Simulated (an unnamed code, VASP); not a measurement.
# Cross-check of Au (Au(100) film of 3 layers) between VASP and the unnamed code, part 2 of 2

Wanted: the spread between two codes on one cell, functional and k mesh. Of the first pair: The structure shown is the start of the unnamed-code relaxation below; VASP solves that cell, so the two are compared at the walk's first step.

VASP 6.6.1 and the unnamed code.

So far. Step 3 (VASP: single point, PBE, start cell, pair 1): The run ends at a pressure of -0.02 GPa, with forces up to 0.37 eV/Å. Step 6 (VASP: single point, PBE, relaxed cell, pair 2): The run ends at a pressure of -0.05 GPa, with forces up to 0.0073 eV/Å.

## Step 7: Comparison

What differs besides the data sets and the points named for the pairs above, as far as they apply: the data sets hold 57 valence electrons in the unnamed code (on its PAW soft_1 files) and 33 in VASP. Total energies have different zeros and are not compared.

The largest component of a force difference here is 7 meV/Å. Where the cell holds vacuum, a pressure given here is an average over it and none of the material.

## Step 8: unnamed code: relaxation, PBE

This run makes the geometry at which the two programs are then compared.

The structure compared here is the end of the unnamed-code relaxation.

input.yaml reads:

```yaml
crystal:
  lattice:
    - [2.7964637745, 0.0, 0.0]
    - [0.0, 2.7964637745, 0.0]
    - [0.0, 0.0, 31.9599997232]
  atoms:
    - { symbol: Au, position: [0.0, 0.0, 0.1665186297] }
    - { symbol: Au, position: [0.5, 0.5, 0.2359199019] }
    - { symbol: Au, position: [0.0, 0.0, 0.3053211741] }
  periodic: [true, true, false]
kpoints:
  mp_grid: { grid: [10, 10, 1] }
hamiltonian:
  xc: pbe
  pseudopotentials: { kind: paw, paw: { folder: soft_1 } }
scf:
  occupations: { method: methfessel_paxton, width: 0.2 }
output:
  forces: true
  stress: true
  eigenvalues: true
  write_density: true
  write_potential: true
  elf: true
  volumetric_format: npy
relax:
  adjacent_minimum: "off"
  f_tol: 0.001
  max_steps: 60
  cell: { stress_2d_tol: 0.002 }
```

Launch:

```console
$ dft run input.yaml --threads 4 --pin off --max-ram 20480MiB --backend cpu --events-out ev --progress --plain --runs-dir out
```

Numbers of over 12 decimals in the logs are rounded to 6 here.

The program printed:

```text
[...]
Crystal: 3 atoms, lattice volume = 249.934 Å³
Basis set: ecut = 420 eV, 4951 PW (Γ), exchange–correlation on 40×40×432 points (8 copies of the dense FFT grid, shifted against one another)
Bands: 35, of which v1, the nominal top of the filled ones, is band 29 counted from 1 (28 counted from 0)
Symmetry: 16 space group operations
[...]
k-points: 21 of 100
[...]
° read free of the cell's end (the report's vacuum.weakly_bound_levels)
--- Relaxed structure (4 steps of the walk, 3 accepted, 1 SCFs on fresh bases) ---
[...]
cell:  # Å, volume = 249.9864 Å³
    - [2.796757, 0, 0]
    - [0, 2.796757, 0]
    - [0, 0, 31.9599997232]
  atoms:
    - { symbol: Au, position: [0, 0, 0.166545] }
    - { symbol: Au, position: [0.500000, 0.500000, 0.2359199019] }
    - { symbol: Au, position: [0, 0, 0.305294] }
[key lines of the parts left out:]
SCF converged after 7 iterations
Free energy (F): -39452.828812 eV
Fermi energy:    -5.268923 eV
P = ½ c Tr σ = 0.0012 N/m
```

Elapsed: 23 s, on 4 threads of Arm Neoverse V1, shared host; peak memory 0.63 GiB.

## Step 9: VASP: single point, PBE, relaxed cell, pair 3

The same cell, functional, mesh and smearing now go to VASP, with its own data sets.

INCAR reads:

```
SYSTEM = Au
PREC = Accurate
ENCUT = 400
EDIFF = 1E-06
NELM = 120
ISMEAR = 1
SIGMA = 0.2
LREAL = .FALSE.
ALGO = Normal
GGA = PE
NBANDS = 22
LASPH = .TRUE.
LORBIT = 11
LWAVE = .FALSE.
LCHARG = .FALSE.
ISIF = 2
LDIPOL = .TRUE.
IDIPOL = 3
DIPOL = 0.5 0.5 0.236
LVHAR = .TRUE.
GGA_COMPAT = .FALSE.
NELMDL = -8
KPAR = 2
```

POSCAR reads:

```
Au
1.0
    2.7967574348      0.0000000000      0.0000000000
    0.0000000000      2.7967574348      0.0000000000
    0.0000000000      0.0000000000     31.9599997232
Au
3
Direct
    0.0000000000      0.0000000000      0.1665454453
    0.5000000000      0.5000000000      0.2359199019
    0.0000000000      0.0000000000      0.3052943585
```

KPOINTS reads:

```
Automatic mesh
0
Gamma
10 10 1
0 0 0
```

PAW data sets: Au (PBE family, release 64).

Launch:

```console
$ mpirun -np 2 vasp_std
```

The program printed:

```text
[... set-up lines as in an earlier step ...]
 entering main loop
       N       E                     dE             d eps       ncg     rms          rms(c)
DAV:   1     0.211511364693E+03    0.21151E+03   -0.10743E+04   932   0.932E+02
DAV:   2     0.184134717226E+01   -0.20967E+03   -0.19803E+03  1376   0.206E+02
DAV:   3    -0.945275985501E+01   -0.11294E+02   -0.10983E+02  1092   0.518E+01
DAV:   4    -0.960067132733E+01   -0.14791E+00   -0.14772E+00  1166   0.658E+00
[...]
DAV:  19    -0.886933266338E+01   -0.11178E-04   -0.15805E-06   750   0.307E-03    0.438E-04
DAV:  20    -0.886933513117E+01   -0.24678E-05   -0.11707E-07   744   0.162E-03    0.252E-04
DAV:  21    -0.886933611541E+01   -0.98424E-06   -0.56643E-08   696   0.948E-04
   1 F= -.88693361E+01 E0= -.88696304E+01  d E =0.882910E-03
```

Hardware: 2 MPI ranks of Intel Xeon Platinum 8488C (Sapphire Rapids), shared host.

OUTCAR, selected parts (step 9):

```text
  Total       -0.0747757     -0.0747757     -0.0689602      0.0000000      0.0000000      0.0000000
  in kB       -0.4792420     -0.4792420     -0.4419702      0.0000000      0.0000000      0.0000000
  external PRESSURE =      -0.4668181 kB  Pullay stress =       0.0000000 kB

 POSITION                                       TOTAL-FORCE (eV/Angst)
 -----------------------------------------------------------------------------------
      0.00000      0.00000      5.32279         0.000000      0.000000      0.006901
      1.39838      1.39838      7.54000         0.000000      0.000000     -0.000000
      0.00000      0.00000      9.75721         0.000000     -0.000000     -0.006901
 -----------------------------------------------------------------------------------
    total drift:                                0.000000      0.000000      0.000044

  FREE ENERGIE OF THE ION-ELECTRON SYSTEM (eV)
  ---------------------------------------------------
  free  energy   TOTEN  =        -8.8693361154 eV

  energy  without entropy=       -8.8702190252  energy(sigma->0) =       -8.86963042

[... 1 part as in an earlier step ...]

[... 2 further parts left out ...]
[key lines of the parts left out:]
E-fermi :  -2.3176
```

The run ends at a pressure of -0.05 GPa, with forces up to 0.0069 eV/Å.

## Step 10: Side by side

What differs besides the data sets and the points named for the pairs above, as far as they apply: the data sets hold 57 valence electrons in the unnamed code (on its PAW soft_1 files) and 33 in VASP. Total energies have different zeros and are not compared.

The largest component of a force difference here is 7 meV/Å. Where the cell holds vacuum, a pressure given here is an average over it and none of the material.

## Step 11: Results

```json
{
  "r.m.s. force difference (single point, PBE, start cell, pair 1)": "4.8 meV/Å",
  "r.m.s. force difference (single point, PBE, relaxed cell, pair 2)": "3.3 meV/Å",
  "r.m.s. force difference (single point, PBE, relaxed cell, pair 3)": "3.3 meV/Å"
}
```

**Reading.** The r.m.s. force difference is 4.8 meV/Å (single point, PBE, start cell, pair 1), within the 12 meV/Å picked in this series as the mark of a large difference. The data sets hold unlike numbers of valence electrons (57 in the unnamed code and 33 in VASP), so part of the differences may come from the potentials. Such differences can come from data sets, numerical settings and the points named under the comparisons, not from the functional's error against experiment.

[Lines on the potential files, build, host, timing and source positions are cut from VASP's logs without a mark.]

[Logs are printed without paths, hosts, clocks, repeated set-up lines and the standing remarks that a program may print on its own settings, such as how far it seeks lower states.]

[Hosts, paths, dates, database ids (printed as entryN), source tags and the programs' standing remarks are cut or masked in the printed files.]

[VASP runs that did not converge can be left out without a line of their own.]
